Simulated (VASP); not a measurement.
# A slab model of 3 units of blue phosphorene on TaC(111), part 4 of 4

How does 3 units of blue phosphorene on TaC(111) behave as a surface?

VASP 6.6.1; PBE with D3(BJ); plane waves and PAW (Ta, C, P).

So far. Step 3 (Going on with the relaxation): The run ended after 29 ionic steps, 0.011 eV below its first step, once the forces on the free atoms met EDIFFG = -0.03. Step 4 (Potential and states of the slab): The vacuum level lies 4.96 eV above the Fermi level at the upper face; the two faces differ by 0.28 eV, the step that the slab's dipole of 0.014 e·Å makes.

**5. The slab in a field, field -0.1**

A field across the slab, with the atoms held, gives the electronic response: the dipole changes linearly with the field, and the energy has a linear term from the slab's own dipole and a quadratic one from its polarisability.

INCAR reads:

```
SYSTEM = Ta4P6C3
PREC = Normal
ENCUT = 400
EDIFF = 1E-06
NELM = 120
ISMEAR = -1
SIGMA = 0.1
LREAL = Auto
ALGO = Fast
GGA = PE
IVDW = 12
NBANDS = 44
LORBIT = 11
LWAVE = .FALSE.
LCHARG = .FALSE.
KPAR = 4
IDIPOL = 3
LDIPOL = .TRUE.
DIPOL = 0.5 0.5 0.471
EFIELD = -0.1
LVHAR = .TRUE.
```

POSCAR reads:

```
Ta4P6C3
1.0
    3.2800000000      0.0000000000      0.0000000000
   -1.6400000000      2.8405633244      0.0000000000
    0.0000000000      0.0000000000     38.7060426893
Ta C P
4 3 6
Direct
    0.6666666700      0.3333333300      0.2416559515
    0.3333333300      0.6666666700      0.3026923910
    0.0000000000      0.0000000000      0.3681712353
    0.6666666700      0.3333333300      0.4297065571
    0.0000000000      0.0000000000      0.2694529371
    0.6666666700      0.3333333300      0.3354218069
    0.3333333300      0.6666666700      0.4009854156
    0.6666666700      0.3333333300      0.4939117905
    0.3333333300      0.6666666700      0.5259242042
    0.0000000000      0.0000000000      0.6054918631
    0.6666666700      0.3333333300      0.6373487801
    0.6666666700      0.3333333300      0.7411967357
    0.3333333300      0.6666666700      0.7731151026
```

KPOINTS reads:

```
Automatic mesh
0
Gamma
12 12 1
0 0 0
```

Potentials, in the order of the species: Ta, C and P (PBE family, release 64).

The run is started by

```console
$ mpirun -np 4 vasp_std
```

Log:

```text
[... set-up lines as in an earlier step ...]
 entering main loop
       N       E                     dE             d eps       ncg     rms          rms(c)
DAV:   1     0.267273329809E+03    0.26727E+03   -0.21129E+04  1688   0.930E+02
DAV:   2    -0.850793552959E+02   -0.35235E+03   -0.33566E+03  2216   0.205E+02
DAV:   3    -0.121025922087E+03   -0.35947E+02   -0.34695E+02  2256   0.669E+01
DAV:   4    -0.122933766336E+03   -0.19078E+01   -0.18850E+01  2520   0.153E+01
DAV:   5    -0.122996247688E+03   -0.62481E-01   -0.62307E-01  2448   0.259E+00    0.428E+01
RMM:   6    -0.337407793045E+03   -0.21441E+03   -0.16930E+02  3031   0.450E+01    0.284E+01
RMM:   7    -0.424950996075E+03   -0.87543E+02   -0.27202E+02  2744   0.459E+01    0.340E+01
RMM:   8    -0.323950494143E+03    0.10100E+03   -0.99959E+01  2644   0.258E+01    0.335E+01
RMM:   9    -0.180120422270E+03    0.14383E+03   -0.29304E+01  2448   0.149E+01    0.201E+01
RMM:  10    -0.142795235657E+03    0.37325E+02   -0.18117E+01  2119   0.919E+00    0.197E+01
RMM:  11    -0.121261098900E+03    0.21534E+02   -0.14166E+01  2141   0.708E+00    0.130E+01
RMM:  12    -0.121211832192E+03    0.49267E-01   -0.75388E+00  2185   0.618E+00    0.952E+00
RMM:  13    -0.115552731890E+03    0.56591E+01   -0.23412E+00  2111   0.408E+00    0.851E+00
RMM:  14    -0.112707549919E+03    0.28452E+01   -0.16259E+00  2246   0.306E+00    0.661E+00
RMM:  15    -0.110478244945E+03    0.22293E+01   -0.14500E+00  2245   0.268E+00    0.409E+00
RMM:  16    -0.110099029827E+03    0.37922E+00   -0.11105E+00  2357   0.236E+00    0.293E+00
RMM:  17    -0.109624370992E+03    0.47466E+00   -0.58569E-01  2325   0.182E+00    0.177E+00
RMM:  18    -0.109612603150E+03    0.11768E-01   -0.57930E-01  2345   0.176E+00    0.153E+00
RMM:  19    -0.109680269229E+03   -0.67666E-01   -0.19623E-01  2181   0.109E+00    0.127E+00
RMM:  20    -0.109661467755E+03    0.18801E-01   -0.95470E-02  2375   0.769E-01    0.104E+00
RMM:  21    -0.109568218033E+03    0.93250E-01   -0.35577E-02  2247   0.506E-01    0.527E-01
RMM:  22    -0.109542146344E+03    0.26072E-01   -0.27343E-02  2249   0.403E-01    0.333E-01
RMM:  23    -0.109528196428E+03    0.13950E-01   -0.89831E-03  2442   0.241E-01    0.229E-01
RMM:  24    -0.109520726420E+03    0.74700E-02   -0.36006E-03  2185   0.150E-01    0.175E-01
RMM:  25    -0.109515279329E+03    0.54471E-02   -0.35162E-03  2318   0.126E-01    0.112E-01
RMM:  26    -0.109514212152E+03    0.10672E-02   -0.72685E-04  2585   0.651E-02    0.101E-01
RMM:  27    -0.109513301333E+03    0.91082E-03   -0.35817E-04  2184   0.482E-02    0.725E-02
RMM:  28    -0.109511505951E+03    0.17954E-02   -0.12845E-03  2426   0.721E-02    0.446E-02
RMM:  29    -0.109511338121E+03    0.16783E-03   -0.11145E-04  2463   0.301E-02    0.430E-02
RMM:  30    -0.109511013273E+03    0.32485E-03   -0.63913E-05  2233   0.194E-02    0.373E-02
[...]
RMM:  35    -0.109508909954E+03    0.42618E-03   -0.17027E-04  2597   0.193E-02    0.162E-02
RMM:  36    -0.109508665687E+03    0.24427E-03   -0.11428E-04  2341   0.144E-02    0.132E-02
RMM:  37    -0.109508558929E+03    0.10676E-03   -0.41687E-05  2136   0.949E-03    0.109E-02
RMM:  38    -0.109508361142E+03    0.19779E-03   -0.17918E-04  2504   0.168E-02    0.772E-03
RMM:  39    -0.109508303709E+03    0.57433E-04   -0.61016E-05  2169   0.100E-02    0.524E-03
RMM:  40    -0.109508279577E+03    0.24132E-04   -0.46730E-05  2121   0.974E-03    0.311E-03
RMM:  41    -0.109508288878E+03   -0.93010E-05   -0.54145E-06  1578   0.463E-03    0.295E-03
RMM:  42    -0.109508282101E+03    0.67777E-05   -0.32040E-06  1498   0.368E-03    0.225E-03
RMM:  43    -0.109508281038E+03    0.10622E-05   -0.78534E-07  1376   0.212E-03    0.204E-03
RMM:  44    -0.109508279004E+03    0.20340E-05   -0.17187E-06  1399   0.216E-03    0.167E-03
RMM:  45    -0.109508276616E+03    0.23883E-05   -0.34717E-06  1537   0.270E-03    0.111E-03
RMM:  46    -0.109508276711E+03   -0.95451E-07   -0.53223E-07  1207   0.170E-03
   1 F= -.11412436E+03 E0= -.11406801E+03  d E =-.112697E+00
```

Run time: 41 s. Hardware: 4 MPI ranks of Intel Xeon 6975P-C (Granite Rapids), shared host; peak memory 1.2 GiB; 2.7 min of CPU time.

OUTCAR, selected parts (step 5):

```text
   NELECT =      62.0000    total number of electrons

 dipolmoment           0.000000      0.000000     -0.099665 electrons x Angstroem

 E-fermi :   1.7977

 k-point     1 :       0.0000    0.0000    0.0000
  band No.  band energies     occupation
    ...
     29       0.9803      1.99944
     30       1.0643      1.99870
     31       1.4824      1.91809
     32       1.8545      0.72364
     33       1.8545      0.72353
     34       2.8849      0.00004
     35       2.8849      0.00004
     36       3.0912      0.00000
     37       3.5794      0.00000
     38       3.5794      0.00000
    ...

 Edisp (eV)   -4.61608

  Total     -17.47915   -17.47915    -1.36111     0.00000     0.00000     0.00000
  in kB     -77.65578   -77.65578    -6.04710     0.00000     0.00000     0.00000
  external pressure =      -53.79 kB  Pullay stress =        0.00 kB

 POSITION                                       TOTAL-FORCE (eV/Angst)
 -----------------------------------------------------------------------------------
      1.64000      0.94685      9.35355         0.000000     -0.000000      0.011598
     -0.00000      1.89371     11.71602         0.000000     -0.000000      0.022968
      0.00000      0.00000     14.25045         0.000000     -0.000000      0.000696
      1.64000      0.94685     16.63224         0.000000     -0.000000     -0.014438
      0.00000      0.00000     10.42946         0.000000     -0.000000      0.019388
      1.64000      0.94685     12.98285         0.000000     -0.000000     -0.009157
     -0.00000      1.89371     15.52056         0.000000     -0.000000     -0.011348
      1.64000      0.94685     19.11737         0.000000     -0.000000      0.011439
     -0.00000      1.89371     20.35644        -0.000000     -0.000000      0.015085
      0.00000      0.00000     23.43619         0.000000     -0.000000      0.004166
      1.64000      0.94685     24.66925         0.000000     -0.000000     -0.005472
      1.64000      0.94685     28.68879        -0.000000     -0.000000     -0.027492
     -0.00000      1.89371     29.92423         0.000000      0.000000     -0.017431
 -----------------------------------------------------------------------------------
    total drift:                               -0.000040     -0.000066      0.084789

  FREE ENERGIE OF THE ION-ELECTRON SYSTEM (eV)
  ---------------------------------------------------
  free  energy   TOTEN  =      -114.1243616207 eV

  energy  without entropy=     -114.0116642667  energy(sigma->0) =     -114.06801294

 vacuum level on the upper side and lower side of the slab         7.535         5.681

[... 8 parts as in an earlier step ...]

[... 9 further parts left out ...]
```

This step gave:

```
electronic cycles       : 46
free energy (TOTEN)     : -114.1244 eV
energy at zero smearing : -114.0680 eV
Fermi energy            : 1.798 eV
dipole moment           : 0, 0, -0.09967 e·Å
```

The planar average of the electrostatic potential oscillates, so the rows of the table below give means over windows of 1 Å about each position, cut where the curve ends. Its first 14 maxima inside the range that stand out by 2 % of the span (Å: eV): 6.1: 4.54, 9.8: -8.02, 11.1: -6.71, 12.4: -6.64, 13.0: -7.22, 13.6: -6.67, 14.9: -6.83, 16.1: -7.82, 18.0: 1.38, 19.8: -10.6, 21.9: 3.75, 24.1: -10.5, 26.7: 4.72, 29.3: -10.3. Its minima: 9.5: -8.52, 10.2: -9.28, 11.7: -9.08, 12.7: -7.75, 13.2: -7.72, 14.2: -9.12, 15.8: -9.02, 16.5: -8.65, 19.2: -15.1, 20.3: -15.1, 23.5: -14.8, 24.6: -14.8, 28.7: -14.7, 29.8: -14.6.

Zero at the Fermi level. Table of planar average of the electrostatic potential by height; means over each step:

height (Å), planar average of the electrostatic potential (eV) and a bar from the least value:
```
        0        4.0 ###########################
        1        4.1 ###########################
        2        4.2 ############################
        3        4.3 ############################
        4        4.4 ############################
        5        4.5 ############################
        6        4.5 ############################
        7        4.3 ############################
        8        1.6 #######################
        9       -6.4 ###########
       10       -8.6 #######
       11       -7.6 #########
       12       -8.1 ########
       13       -7.5 #########
       14       -8.2 ########
       15       -7.7 ########
       16       -8.4 #######
       17       -6.4 ###########
       18        0.0 #####################
       19      -11.9 ##
       20      -12.9 
       21       -4.2 ##############
       22        3.2 ##########################
       23       -7.4 #########
       24      -12.4 #
       25       -9.0 ######
       26        3.5 ###########################
       27        4.4 ############################
       28       -3.0 ################
       29      -12.5 #
       30      -11.8 ##
       31        2.1 ########################
       32        5.0 #############################
       33        5.3 #############################
       34        5.4 ##############################
       35        5.5 ##############################
       36        5.6 ##############################
       37        5.6 ##############################
       38        4.0 ###########################
```

VASP counts the dipole in electrons times Å, so a positive number points the physical dipole along −c. A positive EFIELD is likewise a physical field along −c.

Energy at zero smearing: -114.06801 eV.

**6. The slab in a field, field 0.1**

Edit INCAR of step 5 so:

```diff
@@ -19,3 +19,3 @@
 DIPOL = 0.5 0.5 0.471
-EFIELD = -0.1
+EFIELD = 0.1
 LVHAR = .TRUE.
```

POSCAR is that of step 5.

KPOINTS is that of step 5.

The run is started by

```console
$ mpirun -np 4 vasp_std
```

Log:

```text
[... set-up lines as in an earlier step ...]
 entering main loop
       N       E                     dE             d eps       ncg     rms          rms(c)
DAV:   1     0.267579693562E+03    0.26758E+03   -0.21161E+04  1696   0.931E+02
DAV:   2    -0.842810531081E+02   -0.35186E+03   -0.33393E+03  2204   0.205E+02
DAV:   3    -0.120495198407E+03   -0.36214E+02   -0.35181E+02  2192   0.677E+01
DAV:   4    -0.122436447123E+03   -0.19412E+01   -0.19207E+01  2664   0.155E+01
DAV:   5    -0.122484386960E+03   -0.47940E-01   -0.47775E-01  2444   0.223E+00    0.427E+01
RMM:   6    -0.210849382614E+03   -0.88365E+02   -0.15206E+02  2934   0.331E+01    0.266E+01
RMM:   7    -0.619647110818E+03   -0.40880E+03   -0.20844E+02  3098   0.499E+01    0.333E+01
RMM:   8    -0.418295393926E+03    0.20135E+03   -0.87751E+01  2759   0.219E+01    0.323E+01
RMM:   9    -0.264224623221E+03    0.15407E+03   -0.41618E+01  2437   0.150E+01    0.226E+01
RMM:  10    -0.144698309157E+03    0.11953E+03   -0.25533E+01  2099   0.110E+01    0.181E+01
RMM:  11    -0.121628655734E+03    0.23070E+02   -0.19879E+01  2349   0.887E+00    0.117E+01
RMM:  12    -0.115980133419E+03    0.56485E+01   -0.14351E+01  2306   0.719E+00    0.975E+00
RMM:  13    -0.111652341592E+03    0.43278E+01   -0.26088E+00  2248   0.433E+00    0.594E+00
RMM:  14    -0.110110523454E+03    0.15418E+01   -0.17807E+00  2331   0.294E+00    0.425E+00
RMM:  15    -0.110266420582E+03   -0.15590E+00   -0.47761E-01  2230   0.176E+00    0.383E+00
RMM:  16    -0.110780990509E+03   -0.51457E+00   -0.14948E+00  2521   0.284E+00    0.371E+00
RMM:  17    -0.109987816710E+03    0.79317E+00   -0.19911E-01  2210   0.129E+00    0.197E+00
RMM:  18    -0.109734170090E+03    0.25365E+00   -0.12028E-01  2211   0.892E-01    0.125E+00
RMM:  19    -0.109637012862E+03    0.97157E-01   -0.66328E-02  2215   0.672E-01    0.925E-01
RMM:  20    -0.109538753517E+03    0.98259E-01   -0.76826E-02  2369   0.639E-01    0.426E-01
RMM:  21    -0.109532342768E+03    0.64107E-02   -0.14257E-02  2549   0.325E-01    0.356E-01
RMM:  22    -0.109520961519E+03    0.11381E-01   -0.46099E-03  2220   0.171E-01    0.220E-01
RMM:  23    -0.109512930850E+03    0.80307E-02   -0.87775E-03  2315   0.189E-01    0.109E-01
RMM:  24    -0.109511965330E+03    0.96552E-03   -0.22820E-03  2467   0.119E-01    0.769E-02
RMM:  25    -0.109511618239E+03    0.34709E-03   -0.54410E-04  2322   0.659E-02    0.467E-02
RMM:  26    -0.109511357728E+03    0.26051E-03   -0.45716E-04  2294   0.512E-02    0.278E-02
RMM:  27    -0.109511410199E+03   -0.52472E-04   -0.17145E-04  2470   0.361E-02    0.252E-02
RMM:  28    -0.109511455887E+03   -0.45688E-04   -0.52426E-05  2299   0.179E-02    0.218E-02
RMM:  29    -0.109511451667E+03    0.42202E-05   -0.36151E-05  2147   0.168E-02    0.143E-02
RMM:  30    -0.109511456620E+03   -0.49527E-05   -0.18627E-05  2176   0.120E-02    0.122E-02
RMM:  31    -0.109511425462E+03    0.31158E-04   -0.71445E-06  1852   0.677E-03    0.101E-02
RMM:  32    -0.109511396571E+03    0.28891E-04   -0.79848E-06  1801   0.581E-03    0.883E-03
RMM:  33    -0.109511374474E+03    0.22097E-04   -0.59333E-06  1697   0.430E-03    0.779E-03
RMM:  34    -0.109511335206E+03    0.39268E-04   -0.11787E-05  1847   0.522E-03    0.633E-03
RMM:  35    -0.109511299880E+03    0.35326E-04   -0.11169E-05  1843   0.507E-03    0.510E-03
RMM:  36    -0.109511289675E+03    0.10205E-04   -0.22429E-06  1472   0.285E-03    0.439E-03
RMM:  37    -0.109511274951E+03    0.14724E-04   -0.47694E-06  1611   0.336E-03    0.358E-03
RMM:  38    -0.109511266072E+03    0.88783E-05   -0.27220E-06  1328   0.270E-03    0.299E-03
RMM:  39    -0.109511258855E+03    0.72175E-05   -0.39049E-06  1546   0.310E-03    0.219E-03
RMM:  40    -0.109511252588E+03    0.62666E-05   -0.59690E-06  1607   0.362E-03    0.134E-03
RMM:  41    -0.109511252902E+03   -0.31388E-06   -0.32592E-07  1012   0.170E-03
   1 F= -.11412734E+03 E0= -.11407096E+03  d E =-.112753E+00
```

The job ended after 36 s (4 MPI ranks; peak memory 1.2 GiB; 2.3 min of CPU time).

OUTCAR, selected parts (step 6):

```text
   NELECT =      62.0000    total number of electrons

 dipolmoment           0.000000      0.000000      0.129016 electrons x Angstroem

 E-fermi :   1.8199

 k-point     1 :       0.0000    0.0000    0.0000
  band No.  band energies     occupation
    ...
     29       0.9519      1.99966
     30       1.0339      1.99923
     31       1.5099      1.91382
     32       1.8752      0.73070
     33       1.8752      0.73058
     34       2.9055      0.00004
     35       2.9055      0.00004
     36       3.1142      0.00000
     37       3.5959      0.00000
     38       3.5959      0.00000
    ...

 Edisp (eV)   -4.61608

  Total     -17.48083   -17.48083    -1.37509    -0.00000     0.00000    -0.00000
  in kB     -77.66326   -77.66326    -6.10919    -0.00000     0.00000    -0.00000
  external pressure =      -53.81 kB  Pullay stress =        0.00 kB

 POSITION                                       TOTAL-FORCE (eV/Angst)
 -----------------------------------------------------------------------------------
      1.64000      0.94685      9.35355        -0.000000      0.000000      0.017190
     -0.00000      1.89371     11.71602        -0.000000      0.000000      0.019652
      0.00000      0.00000     14.25045        -0.000000      0.000000      0.003637
      1.64000      0.94685     16.63224        -0.000000      0.000000      0.001367
      0.00000      0.00000     10.42946        -0.000000      0.000000      0.013908
      1.64000      0.94685     12.98285         0.000000     -0.000000     -0.007788
     -0.00000      1.89371     15.52056         0.000000     -0.000000     -0.020146
      1.64000      0.94685     19.11737        -0.000000      0.000000      0.004631
     -0.00000      1.89371     20.35644        -0.000000      0.000000      0.013561
      0.00000      0.00000     23.43619        -0.000000      0.000000      0.004639
      1.64000      0.94685     24.66925         0.000000     -0.000000     -0.006186
      1.64000      0.94685     28.68879        -0.000000      0.000000     -0.025902
     -0.00000      1.89371     29.92423         0.000000      0.000000     -0.018563
 -----------------------------------------------------------------------------------
    total drift:                               -0.000040     -0.000066      0.083367

  FREE ENERGIE OF THE ION-ELECTRON SYSTEM (eV)
  ---------------------------------------------------
  free  energy   TOTEN  =      -114.1273378114 eV

  energy  without entropy=     -114.0145852037  energy(sigma->0) =     -114.07096151

 vacuum level on the upper side and lower side of the slab         6.041         7.318

[... 8 parts as in an earlier step ...]

[... 9 further parts left out ...]
```

Numbers from this step:

```yaml
electronic_cycles: 41
free_energy_toten: -114.1273 eV
energy_at_zero_smearing: -114.0710 eV
fermi_energy: 1.820 eV
dipole_moment: 0, 0, 0.1290 e·Å
```

The planar average of the electrostatic potential oscillates, so the rows of the table below give means over windows of 1 Å about each position, cut where the curve ends. Its maxima inside the range that stand out by 2 % of the span (Å: eV): 9.8: -8.02, 11.1: -6.71, 12.4: -6.64, 13.0: -7.22, 13.6: -6.67, 14.9: -6.83, 16.1: -7.83, 18.0: 1.37, 19.8: -10.7, 21.9: 3.71, 24.1: -10.6, 26.6: 4.52, 29.3: -10.7, 32.5: 4.64. Its first 14 minima: 9.5: -8.51, 10.2: -9.28, 11.7: -9.08, 12.7: -7.76, 13.2: -7.72, 14.2: -9.13, 15.8: -9.03, 16.5: -8.65, 19.2: -15.2, 20.3: -15.1, 23.5: -14.9, 24.6: -14.8, 28.7: -15.0, 29.8: -14.9.

Zero at the Fermi level. Table of planar average of the electrostatic potential by height; means over each step:

```csv
height (Å),planar average of the electrostatic potential (eV)
0,5.39
1,5.32
2,5.22
3,5.12
4,5.02
5,4.92
6,4.79
7,4.39
8,1.57
9,-6.39
10,-8.58
11,-7.64
12,-8.05
13,-7.45
14,-8.16
15,-7.73
16,-8.41
17,-6.39
18,-0.00726
19,-11.9
20,-12.9
21,-4.21
22,3.17
23,-7.42
24,-12.5
25,-9.08
26,3.36
27,4.18
28,-3.31
29,-12.9
30,-12.1
31,1.70
32,4.54
33,4.62
34,4.53
35,4.43
36,4.33
37,4.33
38,5.39
```

Energy at zero smearing: -114.07096 eV.

**7. Putting the energies together**

This step: slab, PBE + D3(BJ); plane waves and PAW (VASP 6.6.1).

Derived from the runs above.

This step gave:

| Item | Value |
| --- | --- |
| polarisability per area of the slab or monolayer | 1.767 Å |

VASP counts both for electrons: a positive EFIELD is a field along -c, and a positive dipole, in electrons times A, points along -c. Field, by row:

```csv
EFIELD (eV/Å),dipole along z (e Å),energy change (eV)
-0.1,-0.09967,-0.004108
0,0.01434,0
0.1,0.129,-0.007057
```

The polarisability is the slope of the dipole against the field, as a volume for each unit of area.

**8. Results**

| Item | Value |
| --- | --- |
| work function of the slab | 4.96 eV |
| polarisability per area of the slab or monolayer | 1.77 Å |

The work function is 4.96 eV at the upper face and 4.68 eV at the lower. The atom that ends on top (P) moved outwards by 0.22 Å, counted from the mean of all atoms. Spin-orbit coupling is left out, which matters for the heavy elements here. The cell in the plane was kept as given and was not relaxed here.

[Lines on the potential files, build, host, timing and source positions are cut from VASP's logs without a mark.]

[Logs are printed without paths, hosts, clocks, repeated set-up lines and the standing remarks that a program may print on its own settings, such as how far it seeks lower states.]

[Hosts, paths, dates, database ids (printed as entryN), source tags and the programs' standing remarks are cut or masked in the printed files.]

[In band tables of VASP the shares of atoms and orbitals are scaled to a sum of 1 inside the atoms' spheres.]

[Runs that stopped without an error message from VASP are left out.]
